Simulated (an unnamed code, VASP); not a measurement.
## SnS2: VASP beside the unnamed code

Wanted: the spread between two codes on one cell, functional and k mesh. Of the first pair: The structure shown is the start of the unnamed-code relaxation below; VASP solves that cell, so the two are compared at the walk's first step.

Method: plane waves, with VASP 6.6.1 beside it; PBE with D3(BJ), in the unnamed code.

### Step 1. The structure

Symmetry: P-3m1, No. 164, trigonal system. Conventional cell: a = 3.655 Å, b = 3.655 Å, c = 5.900 Å, α = 90.00°, β = 90.00°, γ = 120.00°. S has 3 Sn at 2.58 Å nearest. Nearest to Sn lie 6 S at 2.58 Å. Farther neighbours and most contacts between anions are not listed.

### Step 2. The unnamed code: relaxation, PBE with D3(BJ)

The unnamed code runs on its default PAW (the set named soft_2) files.

The two programs are compared at the cell with which this relaxation starts, whose forces are those of its first step.

File input.yaml:

```yaml
crystal:
  lattice:
    - [3.655, 0.0, 0.0]
    - [-1.8275, 3.1653228508, 0.0]
    - [0.0, 0.0, 5.9]
  atoms:
    - { symbol: S, position: [0.3333333333, 0.6666666667, 0.0] }
    - { symbol: Sn, position: [0.0, 0.0, 0.2508474576] }
    - { symbol: S, position: [0.6666666667, 0.3333333333, 0.5016949153] }
kpoints:
  mp_grid: { grid: [8, 8, 4] }
scf:
  occupations: { method: fixed }
  max_iter: 120
hamiltonian:
  xc: pbe
  dispersion: d3bj
output: {}
relax:
  f_tol: 0.01
  max_steps: 40
  cell: { fix: [a, b, angles] }
```

The run is started by

```
$ dft run input.yaml --threads 4 --pin off --max-ram 8192MiB --backend cpu --events-out ev --progress --plain --runs-dir out
```

Numbers of over 12 decimals in the logs are rounded to 6 here.

The log of the run:

```text
Engine: dft, aarch64-unknown-linux-gnu
Pseudopotentials: kind: paw
Pseudopotential: S, paw, valence charge 6, recommended cutoff 420 eV (normal), S.paw
Pseudopotential: Sn, paw, valence charge 14, recommended cutoff 420 eV (normal), Sn.paw
Functional definition: PBE
  parameter kappa = 0.804
  parameter beta = 0.066725
  exchange = pbe_x(kappa = kappa, mu = beta*pi^2/3)
  correlation = pbe_c(beta = beta)
Crystal: 3 atoms, lattice volume = 68.259 Å³
Basis set: ecut = 420 eV, 1315 PW (Γ), exchange–correlation on 50×50×80 points (8 copies of the dense FFT grid, shifted against one another)
Bands: 17, of which v1, the nominal top of the filled ones, is band 13 counted from 1 (12 counted from 0)
Symmetry: 12 space group operations
Space group: P-3m1 (ITA 164), of the structure as read, at distance tolerance 4.1e-5 Å
k-points: 35 of 256
Non-local potential: S, projectors of the file, l = 0: 2, l = 1: 2, l = 2: 2
Non-local potential: Sn, projectors of the file, l = 0: 2, l = 1: 2, l = 2: 2, l = 3: 2
PAW form: soft (Blöchl's): semilocal exchange-correlation on the pseudo side does not see the compensation charge
PAW one-centre angular grid: S, 110 points (default); XC on 64 Gauss nodes
PAW one-centre angular grid: Sn, 590 points (default); XC on 64 Gauss nodes
Initial density: superposition of atomic densities (neutral atoms: chi_scale 0, normalization atom), corrected by the library's trained network
Initial wavefunctions: pseudopotential atomic-orbital guess
Functional: x = pbe(κ = 0.804, μ = 0.219515), c = pbe(β = 0.066725)
SCF iter   1: F=—  HF=-7830.397459 eV  |F-HF|=—  |Δ(HF+E_count)|=         —  Δρ=1.11e-3  dr2=5.90e-4  ethr=1.77e-3  ⟨swp⟩=5.0  Hψ=2792  notcnv=0  defer=67
preconditioner: auto → Resta (q_TF=auto, 2.323 Å⁻¹)  ε∞=3.0  [insulator: Δε(μ)=1.441 eV  Ē_g=16.054 eV  n_scr=22 (ndim 8)  ℏωp=22.9 eV  f_vac=0.023  ε∞_Penn≈3.0]
SCF iter   2: F=—  HF=-7830.396852 eV  |F-HF|=—  |Δ(HF+E_count)|=   6.07e-4  Δρ=6.04e-4  dr2=2.44e-4  ethr=2.27e-6  ⟨swp⟩=2.0  Hψ=1401  notcnv=0  defer=69
SCF iter   3: F=—  HF=-7830.397037 eV  |F-HF|=—  |Δ(HF+E_count)|=   1.85e-4  Δρ=3.84e-4  dr2=8.06e-5  ethr=9.37e-7  ⟨swp⟩=2.0  Hψ=1121  notcnv=0  defer=69
SCF iter   4: F=—  HF=-7830.397068 eV  |F-HF|=—  |Δ(HF+E_count)|=   3.09e-5  Δρ=1.56e-4  dr2=1.38e-5  ethr=3.10e-7  ⟨swp⟩=2.5  Hψ=886  notcnv=0  defer=68
SCF iter   5: F=—  HF=-7830.397065 eV  |F-HF|=—  |Δ(HF+E_count)|=   3.84e-6  Δρ=4.76e-5  dr2=2.70e-6  ethr=5.30e-8  ⟨swp⟩=2.0  Hψ=1050  notcnv=0  defer=69
SCF iter   6: F=—  HF=-7830.397064 eV  |F-HF|=—  |Δ(HF+E_count)|=   6.63e-7  Δρ=2.48e-5  dr2=4.88e-7  ethr=1.04e-8  ⟨swp⟩=2.3  Hψ=767  notcnv=0  defer=69
SCF iter   7: F=-7830.397064 eV  HF=-7830.397064 eV  |F-HF|=3.58e-8  |Δ(HF+E_count)|=   1.62e-7  Δρ=7.20e-6  dr2=3.95e-8  ethr=3.85e-10  ⟨swp⟩=3.1  Hψ=2487  notcnv=0
SCF 1 converged in 7 iterations: F = -7830.397064 eV  dr2 = 3.95e-8
  greatest PAW one-centre occupation: 0.993 electrons in one spin orbital (limit 2), on the Sn atom at site 1 (counted from 0), in its partial waves of l = 2
relax step   1: F+E_penalty+E_count = -7830.39706369 eV  Δ(F+E_penalty+E_count) = +0.000e0 eV  max|allowed force component| = 5.872e-2 eV/Å  Δτ_max = 0.0000 Å  P = +0.403 GPa  Ω = 68.259 Å³  fix = [a, b, alpha, beta, gamma]  reactions: a +0.592, b +0.592 GPa  (7 SCF iters, dr2 threshold 1.00e-7 eV, accepted)
[...]
relax step   2: F+E_penalty+E_count = -7830.39778161 eV  Δ(F+E_penalty+E_count) = -7.179e-4 eV  max|allowed force component| = 8.453e-2 eV/Å  Δτ_max = 0.0254 Å  P = +0.005 GPa  Ω = 67.620 Å³  energy of the carried Pulay correction = +1.706e-4 eV  fix = [a, b, alpha, beta, gamma]  reactions: a +0.320, b +0.320 GPa  (5 SCF iters, dr2 threshold 2.15e-7 eV, accepted)
[...]
relax step   3: F+E_penalty+E_count = -7830.39843740 eV  Δ(F+E_penalty+E_count) = -6.558e-4 eV  max|allowed force component| = 1.291e-2 eV/Å  Δτ_max = 0.0057 Å  P = +0.294 GPa  Ω = 67.581 Å³  energy of the carried Pulay correction = +1.812e-4 eV  fix = [a, b, alpha, beta, gamma]  reactions: a +0.518, b +0.518 GPa  (4 SCF iters, dr2 threshold 3.00e-7 eV, accepted)
[...]
relax step   4: F+E_penalty+E_count = -7830.39852527 eV  Δ(F+E_penalty+E_count) = -8.787e-5 eV  max|allowed force component| = 2.348e-4 eV/Å  Δτ_max = 0.0015 Å  P = +0.382 GPa  Ω = 67.447 Å³  energy of the carried Pulay correction = +2.171e-4 eV  fix = [a, b, alpha, beta, gamma]  reactions: a +0.580, b +0.580 GPa  (4 SCF iters, dr2 threshold 5.98e-8 eV, accepted)
[...]
relax step   5: F+E_penalty+E_count = -7830.39831075 eV  Δ(F+E_penalty+E_count) = +2.145e-4 eV  max|allowed force component| = 3.567e-4 eV/Å  Δτ_max = 0.0000 Å  P = +0.381 GPa  Ω = 67.447 Å³  fix = [a, b, alpha, beta, gamma]  reactions: a +0.580, b +0.580 GPa  stress off target by 1.61e-2 GPa on what of the cell is left free  SCF on the basis re-selected at this cell (its energy is not comparable with the rows above)  (5 SCF iters)
basis re-selected at this cell: Δ(F+E_penalty+E_count) = +2.145e-4 eV, ΔP = -0.001 GPa vs the last step (what re-selecting the basis moved, of the pressure what is left beyond the Pulay correction that the steps carried, after the strain that the cell walked since its last selection, with what the two solves' SCF thresholds leave and, on support functions, any second-order correction that the steps lacked; it is no m [...]
SCF converged after 5 iterations
Free energy (F): -7830.398311 eV
Harris-Foulkes:  -7830.398311 eV  (|F-HF|=9.09e-13)
Internal energy: -7830.398311 eV  (E = F + TS)
E sigma→0 (E₀):  -7830.398311 eV
Fermi energy:    6.681517 eV
--- Per-component energies (eV) ---
  E_band       = -116.027319
  E_kinetic    = 400.821591
  E_local      = -1546.770153  (includes V_loc(G=0)·N_el)
  E_nonlocal   = 27.054008
  E_hartree    = 823.378258
  E_xc         = -574.870584
  E_vxc        = -268.975133  (∫ρ·V_xc dr)
  E_paw        = -5343.225965  (= ΣΔE_a)
  E_vpaw       = -374.914215  (= ΣTr[D̂ρ^β])
  E_aug_tail   = 0.000003  (compensation charges beyond the density's cutoff)
  E_ewald      = -1615.796977
  E_disp       = -0.988491  (pairwise vdW)
  E_smearing   = -0.000000  (= −TS)
  E_closure    = 0.000000  (closes the sum)
  Σ components = -7830.398311   (vs F -7830.398311, Δ=0.00e0)
--- Forces (eV/Å), atoms counted from 1 ---
  atom   1  S      0.00000000     0.00000000    -0.00035668
  atom   2  Sn     0.00000000     0.00000000     0.00000000
  atom   3  S      0.00000000    -0.00000000     0.00035668
  max |Σ_I F_I| component: 4.63e-17 eV/Å
--- Stress (GPa, compression-positive) ---
        0.579865       0.000000       0.000000
        0.000000       0.579865      -0.000000
       -0.000000      -0.000000      -0.016125
  P = ⅓ Tr σ = 0.3812 GPa (3.812 kbar)
--- Relaxed structure (4 steps of the walk, 4 accepted, 1 SCFs on fresh bases) ---
  F+E_penalty+E_count = -7830.39831075 eV   max|allowed force component| = 3.567e-4 eV/Å   (the final SCF, on the basis selected at the relaxed cell)
  cell:  # Å, volume = 67.4471 Å³
    - [3.655000, 0, 0]
    - [-1.827500, 3.165323, 0]
    - [0, 0, 5.829857]
  atoms:
    - { symbol: S, position: [0.333333, 0.666667, -0.0035963] }
    - { symbol: Sn, position: [0, 0, 0.250847] }
    - { symbol: S, position: [0.666667, 0.333333, 0.505291] }
```

Wall time 2.5 s (4 threads of Arm Neoverse V2, shared host); peak memory 0.38 GiB.

### Step 3. VASP: single point, PBE with D3(BJ), start cell, pair 1

The same cell, functional and mesh now go to VASP, with its own data sets.

Lines of VASP's logs that name or quote its potential files are left out.

File INCAR:

```
SYSTEM = SnS2
PREC = Accurate
ENCUT = 400
EDIFF = 1E-06
NELM = 120
ISMEAR = 0
SIGMA = 0.01
LREAL = .FALSE.
ALGO = Normal
GGA = PE
IVDW = 12
NBANDS = 19
LORBIT = 11
LWAVE = .FALSE.
LCHARG = .FALSE.
ISIF = 2
LASPH = .TRUE.
GGA_COMPAT = .FALSE.
EFERMI = MIDGAP
```

File POSCAR:

```
SnS2
1.0
    3.6550000000      0.0000000000      0.0000000000
   -1.8275000000      3.1653230000      0.0000000000
    0.0000000000      0.0000000000      5.9000000000
S Sn
2 1
Direct
    0.3333332807      0.6666665614      0.0000000000
    0.6666667193      0.3333334386      0.5016949153
    0.0000000000      0.0000000000      0.2508474576
```

File KPOINTS:

```
Automatic mesh
0
Gamma
8 8 4
0 0 0
```

The projector-augmented-wave data sets are S and Sn_d (PBE family, release 64).

The run is started by

```
$ mpirun -np 1 vasp_std
```

The log of the run:

```text
[banner, memory and clock lines left out]
running    1 mpi-ranks, on    1 nodes
 distrk:  each k-point on    1 cores,    1 groups
 distr:  one band on    1 cores,    1 groups

 POSCAR found type information on POSCAR S Sn
 POSCAR found :  2 types and       3 ions
 LDA part: xc-table for (Slater+PW92), standard interpolation
 POSCAR, INCAR and KPOINTS ok, starting setup
 FFT: planning ... GRIDC
 FFT: planning ... GRID_SOFT
 FFT: planning ... GRID
 WAVECAR not read
 entering main loop
       N       E                     dE             d eps       ncg     rms          rms(c)
DAV:   1     0.192018871450E+03    0.19202E+03   -0.11274E+04  1341   0.144E+03
DAV:   2     0.788594662985E+01   -0.18413E+03   -0.17796E+03  1403   0.351E+02
DAV:   3    -0.129743656840E+02   -0.20860E+02   -0.20634E+02  1656   0.114E+02
DAV:   4    -0.136454310046E+02   -0.67107E+00   -0.66960E+00  1601   0.217E+01
DAV:   5    -0.136626032354E+02   -0.17172E-01   -0.17170E-01  1835   0.356E+00    0.871E+00
DAV:   6    -0.131846999828E+02    0.47790E+00   -0.10142E+00  2024   0.110E+01    0.626E+00
DAV:   7    -0.131610192737E+02    0.23681E-01   -0.29577E-01  1643   0.348E+00    0.205E+00
DAV:   8    -0.131604301316E+02    0.58914E-03   -0.28115E-02  1783   0.167E+00    0.644E-01
DAV:   9    -0.131608222827E+02   -0.39215E-03   -0.29084E-03  1564   0.409E-01    0.164E-01
DAV:  10    -0.131608162169E+02    0.60658E-05   -0.37509E-04  1735   0.135E-01    0.759E-02
DAV:  11    -0.131608693804E+02   -0.53164E-04   -0.80341E-05  1456   0.556E-02    0.234E-02
DAV:  12    -0.131608691058E+02    0.27465E-06   -0.35372E-06  1720   0.132E-02
   1 F= -.14136101E+02 E0= -.14136101E+02  d E =0.000000E+00
```

OUTCAR, selected parts (step 3):

```text
ion  position               nearest neighbor table
   1  0.333  0.667  0.000-   3 2.58   3 2.58   3 2.58
   2  0.667  0.333  0.502-   3 2.58   3 2.58   3 2.58
   3  0.000  0.000  0.251-   1 2.58   2 2.58   1 2.58   1 2.58   2 2.58   2 2.58

  LATTYP: Found a hexagonal cell.
 ALAT       =     3.6550000000
 C/A-ratio  =     1.6142270862

 Subroutine GETGRP returns: Found 12 space group operations
 (whereof  6 operations were pure point group operations)

The static configuration has the point symmetry C_3v.
 The point group associated with its full space group is D_3d.

 Found     35 irreducible k-points:

   k-points           NKPTS =     35   k-points in BZ     NKDIM =     35   number of bands    NBANDS=     19

   dimension x,y,z NGX =    24 NGY =   24 NGZ =   40
   dimension x,y,z NGXF=    48 NGYF=   48 NGZF=   80

   ENCUT  =  400.0 eV  29.40 Ry    5.42 a.u.   5.96  5.96  9.62*2*pi/ulx,y,z

   NELECT =      26.0000    total number of electrons

 k-points in reciprocal lattice and weights: Automatic mesh
   0.00000000  0.00000000  0.00000000       0.004
   0.12500000  0.00000000  0.00000000       0.023
   0.25000000  0.00000000  0.00000000       0.023
   0.37500000 -0.00000000  0.00000000       0.023
   0.50000000  0.00000000  0.00000000       0.012
   0.12500000  0.12500000  0.00000000       0.023
   0.25000000  0.12500000  0.00000000       0.047
   0.37500000  0.12500000  0.00000000       0.047
   0.25000000  0.25000000  0.00000000       0.023
[...]
0.25000000  0.25000000  0.50000000       0.023
   0.37500000  0.25000000  0.50000000       0.023

 average (electrostatic) potential at core
       1 -85.8255       2 -85.8255       3-101.8681

 E-fermi :   5.3493

 k-point     1 :       0.0000    0.0000    0.0000
  band No.  band energies     occupation
    ...
      9       4.0225      2.00000
     10       4.0225      2.00000
     11       4.2880      2.00000
     12       4.2880      2.00000
     13       4.6212      2.00000
     14       6.5445      0.00000
     15       8.3090      0.00000
     16      10.0763      0.00000
     17      10.0763      0.00000
     18      13.5719      0.00000
    ...

 k-point     2 :       0.1250    0.0000    0.0000
  band No.  band energies     occupation
    ...
      9       2.7426      2.00000
     10       3.5035      2.00000
     11       3.6620      2.00000
     12       4.4945      2.00000
     13       4.6185      2.00000
     14       7.3164      0.00000
     15       8.9940      0.00000
     16       9.8344      0.00000
     17      10.3746      0.00000
     18      13.0110      0.00000
    ...

 k-point     3 :       0.2500    0.0000    0.0000
  band No.  band energies     occupation
    ...
      9       1.2324      2.00000
     10       2.4930      2.00000
     11       2.8206      2.00000
     12       4.4423      2.00000
     13       4.4995      2.00000
     14       7.2182      0.00000
     15       9.3178      0.00000
     16      10.7794      0.00000
     17      10.9058      0.00000
     18      11.8262      0.00000
    ...

 Edisp (eV)   -0.97523

  Total       0.20266     0.20266    -0.02399     0.00000     0.00000     0.00000
  in kB       4.75684     4.75684    -0.56312     0.00000     0.00000     0.00000
  external pressure =        2.98 kB  Pullay stress =        0.00 kB

  energy-cutoff  :      400.00
  volume of cell :       68.26
      direct lattice vectors                 reciprocal lattice vectors
     3.655000000  0.000000000  0.000000000     0.273597811  0.157961763  0.000000000
    -1.827500000  3.165323000  0.000000000     0.000000000  0.315923525  0.000000000
     0.000000000  0.000000000  5.900000000     0.000000000  0.000000000  0.169491525

 POSITION                                       TOTAL-FORCE (eV/Angst)
 -----------------------------------------------------------------------------------
      0.00000      2.11022      0.00000        -0.000000     -0.000000     -0.052926
      1.82750      1.05511      2.96000         0.000000     -0.000000      0.052926
      0.00000      0.00000      1.48000        -0.000000      0.000000      0.000000
 -----------------------------------------------------------------------------------
    total drift:                                0.000000     -0.000000      0.000017

  FREE ENERGIE OF THE ION-ELECTRON SYSTEM (eV)
  ---------------------------------------------------
  free  energy   TOTEN  =       -14.1361006625 eV

  energy  without entropy=      -14.1361006625  energy(sigma->0) =      -14.13610066

 total charge
# of ion       s       p       d       tot
------------------------------------------
    1        1.366   2.335   0.000   3.701
    2        1.366   2.335   0.000   3.701
    3        1.021   1.037  10.142  12.200
--------------------------------------------------
tot          3.754   5.707  10.142  19.603

[... 3 further parts left out ...]
```

The run ends at a pressure of 0.30 GPa, with forces up to 0.053 eV/Å.

### Step 4. Differences

Known differences besides the potentials themselves: fixed occupations in the unnamed code, narrow Gaussian smearing in VASP; the cutoff is 420 eV in the unnamed code and 400 eV in VASP. Total energies have different zeros and are not compared.

Forces (eV/Å; atoms numbered as in POSCAR):

```tsv
atom	unnamed code x, y, z	VASP x, y, z
S1	0.000, 0.000, -0.059	0.000, 0.000, -0.053
S2	0.000, 0.000, 0.059	0.000, 0.000, 0.053
Sn3	0.000, 0.000, 0.000	0.000, 0.000, 0.000
```

The forces differ by 2.7 meV/Å r.m.s., which is 10.9 % of the r.m.s. force of 0.025 eV/Å (both taken over all components).

### Step 5. The unnamed code: relaxation, PBE with D3(BJ)

This run makes the geometry at which the two programs are then compared. The cell compared in this pair holds 67.45 Å³, against 68.26 Å³ for the pair before.

The structure compared here is the end of the unnamed-code relaxation.

This is the run of step 2 again, met here at its other cell.

### Step 6. VASP: single point, PBE with D3(BJ), cell relaxed in part, pair 2

The same cell, functional and mesh now go to VASP, with its own data sets.

Changes to INCAR since step 3:

```diff
@@ -2,3 +2,3 @@
 PREC = Accurate
-ENCUT = 400
+ENCUT = 500
 EDIFF = 1E-06
```

File POSCAR:

```
SnS2
1.0
    3.6550000000      0.0000000000      0.0000000000
   -1.8275000000      3.1653228508      0.0000000000
    0.0000000000      0.0000000000      5.8298565147
S Sn
2 1
Direct
    0.3333333333      0.6666666667      0.9964036991
    0.6666666667      0.3333333333      0.5052912162
    0.0000000000      0.0000000000      0.2508474576
```

KPOINTS is that of step 3.

The run is started by

```
$ mpirun -np 1 vasp_std
```

The log of the run:

```text
[... set-up lines as in an earlier step ...]
 entering main loop
       N       E                     dE             d eps       ncg     rms          rms(c)
DAV:   1     0.211423336051E+03    0.21142E+03   -0.12585E+04  1342   0.164E+03
DAV:   2     0.116854320872E+02   -0.19974E+03   -0.19307E+03  1360   0.400E+02
DAV:   3    -0.127408425050E+02   -0.24426E+02   -0.24014E+02  1666   0.123E+02
DAV:   4    -0.136291469378E+02   -0.88830E+00   -0.88621E+00  1654   0.243E+01
[...]
DAV:  10    -0.131488649116E+02    0.71246E-05   -0.37922E-04  1725   0.137E-01    0.760E-02
DAV:  11    -0.131489179313E+02   -0.53020E-04   -0.79625E-05  1450   0.562E-02    0.223E-02
DAV:  12    -0.131489180029E+02   -0.71657E-07   -0.35264E-06  1689   0.134E-02
   1 F= -.14137175E+02 E0= -.14137175E+02  d E =0.000000E+00
```

Parts of OUTCAR (step 6):

```text
 Edisp (eV)   -0.98826

  Total       0.19245     0.19245    -0.04328     0.00000    -0.00000     0.00000
  in kB       4.57146     4.57146    -1.02820     0.00000    -0.00000     0.00000
  external pressure =        2.70 kB  Pullay stress =        0.00 kB

 POSITION                                       TOTAL-FORCE (eV/Angst)
 -----------------------------------------------------------------------------------
     -0.00000      2.11022      5.80889         0.000000     -0.000000      0.007212
      1.82750      1.05511      2.94578         0.000000      0.000000     -0.007212
      0.00000      0.00000      1.46240         0.000000      0.000000     -0.000000
 -----------------------------------------------------------------------------------
    total drift:                               -0.000000     -0.000000      0.000026

  FREE ENERGIE OF THE ION-ELECTRON SYSTEM (eV)
  ---------------------------------------------------
  free  energy   TOTEN  =       -14.1371749225 eV

  energy  without entropy=      -14.1371749225  energy(sigma->0) =      -14.13717492

[... 1 part as in an earlier step ...]

[... 2 further parts left out ...]
[key lines of the parts left out:]
E-fermi :   5.5214
```

The run ends at a pressure of 0.27 GPa, with forces up to 0.0072 eV/Å.

### Step 7. Differences

What differs besides the data sets and the points named for the pairs above, as far as they apply: the cutoff is 420 eV in the unnamed code and 500 eV in VASP; the unnamed code's pressure holds a Pulay correction, VASP's none. Total energies have different zeros and are not compared.

Compared:

```tsv
quantity	unnamed code	VASP	difference
pressure (GPa)	0.38	0.27	+0.11
gap on the k mesh (eV)	1.374	1.390	-0.016
```

The largest component of a force difference here is 8 meV/Å. A gap on the mesh is an upper bound, since the band edges may lie between its points.

### Step 8. Results

| Quantity | Value |
| --- | --- |
| r.m.s. force difference (single point, PBE with D3(BJ), start cell, pair 1) | 2.7 meV/Å |
| difference in gap on the k mesh (single point, PBE with D3(BJ), cell relaxed in part, pair 2) | -0.016 eV |

In words: The r.m.s. force difference is 2.7 meV/Å (single point, PBE with D3(BJ), start cell, pair 1), within the 12 meV/Å picked in this series as the mark of a large difference. How closely two codes agree says nothing of how well the functional describes the real material.

[Lines on the potential files, build, host, timing and source positions are cut from VASP's logs without a mark.]

[Logs are printed without paths, hosts, clocks, repeated set-up lines and the standing remarks that a program may print on its own settings, such as how far it seeks lower states.]

[Hosts, paths, dates, database ids (printed as entryN), source tags and the programs' standing remarks are cut or masked in the printed files.]

[VASP runs that did not converge can be left out without a line of their own.]
